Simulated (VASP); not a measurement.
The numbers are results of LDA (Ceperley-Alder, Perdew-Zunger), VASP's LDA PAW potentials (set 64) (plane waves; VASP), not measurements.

VASP input:

**POSCAR**
```
BN
1.0
  0.0000000000   1.7797721160   1.7797721160
  1.7797721160   0.0000000000   1.7797721160
  1.7797721160   1.7797721160   0.0000000000
B N
1 1
Cartesian
  0.0000000000   0.0000000000   0.0000000000
  0.8898860580   0.8898860580   0.8898860580
```

### KPOINTS
```
Automatic mesh
0
Gamma
11 11 11
0 0 0
```

INCAR:
```
IBRION = 1
SIGMA = 0.05   ! width (eV)
NSW = 30   ! most ionic steps
ALGO = Normal
ISIF = 2   ! forces and stress, cell fixed
EDIFFG = -0.001   ! ionic stop
LCHARG = .FALSE.
LWAVE = .FALSE.
LASPH = .TRUE.
SYSTEM = BN
PREC = Accurate
ISMEAR = 0
EDIFF = 1E-8   ! SCF stop (eV)
LREAL = .FALSE.   ! projection in real space or not
ENCUT = 520
NELM = 100   ! most electronic steps
```

POTCAR, in this order: B N (LDA.64 set). Program: vasp_std.

The resulting files:

File OSZICAR:
```
       N       E                     dE             d eps       ncg     rms          rms(c)
DAV:   1     0.807121828872E+01    0.80712E+01   -0.53845E+03   936   0.998E+02
DAV:   2    -0.205079991293E+02   -0.28579E+02   -0.27726E+02  1224   0.161E+02
DAV:   3    -0.206266957989E+02   -0.11870E+00   -0.11870E+00  1048   0.133E+01
DAV:   4    -0.206267746301E+02   -0.78831E-04   -0.78831E-04  1216   0.351E-01
DAV:   5    -0.206267746522E+02   -0.22069E-07   -0.22066E-07   992   0.404E-03    0.676E+00
DAV:   6    -0.195677947151E+02    0.10590E+01   -0.37837E+00   896   0.142E+01    0.324E+00
DAV:   7    -0.194408827822E+02    0.12691E+00   -0.12052E-01  1232   0.313E+00    0.183E+00
DAV:   8    -0.194078642084E+02    0.33019E-01   -0.63358E-02   968   0.202E+00    0.199E-01
DAV:   9    -0.194077095644E+02    0.15464E-03   -0.42239E-04   896   0.244E-01    0.829E-02
DAV:  10    -0.194076906758E+02    0.18889E-04   -0.52017E-05  1168   0.843E-02    0.135E-02
DAV:  11    -0.194076911027E+02   -0.42694E-06   -0.13875E-06   968   0.998E-03    0.456E-03
DAV:  12    -0.194076910421E+02    0.60634E-07   -0.39817E-07   968   0.462E-03    0.185E-04
DAV:  13    -0.194076910430E+02   -0.87812E-09   -0.65784E-09   496   0.974E-04
   1 F= -.19407691E+02 E0= -.19407691E+02  d E =-.194077E+02
```

**OUTCAR**
```
------------------------ aborting loop because EDIFF is reached ----------------------------------------
  FORCE on cell =-STRESS in cart. coord.  units (eV):
  Direction    XX          YY          ZZ          XY          YZ          ZX
  --------------------------------------------------------------------------------------
  Total        0.5906164      0.5906164      0.5906164     -0.0000000     -0.0000000     -0.0000000
  in kB       83.9253010     83.9253010     83.9253010     -0.0000000     -0.0000000     -0.0000000
  external PRESSURE =      83.9253010 kB  Pullay stress =       0.0000000 kB
  volume of cell :       11.28
      direct lattice vectors                 reciprocal lattice vectors
     0.000000000  1.779772116  1.779772116    -0.280934843  0.280934843  0.280934843
     1.779772116  0.000000000  1.779772116     0.280934843 -0.280934843  0.280934843
     1.779772116  1.779772116  0.000000000     0.280934843  0.280934843 -0.280934843
  FREE ENERGIE OF THE ION-ELECTRON SYSTEM (eV)
  ---------------------------------------------------
  free  energy   TOTEN  =       -19.4076910430 eV

  energy  without entropy=      -19.4076910430  energy(sigma->0) =      -19.40769104

 reached required accuracy - stopping structural energy minimisation
```
(Selected blocks of OUTCAR.)

The compound is BN in the zinc blende structure. This cell is one point of a volume scan, at 0.98 of the reference volume. The start is the result of an earlier pass.
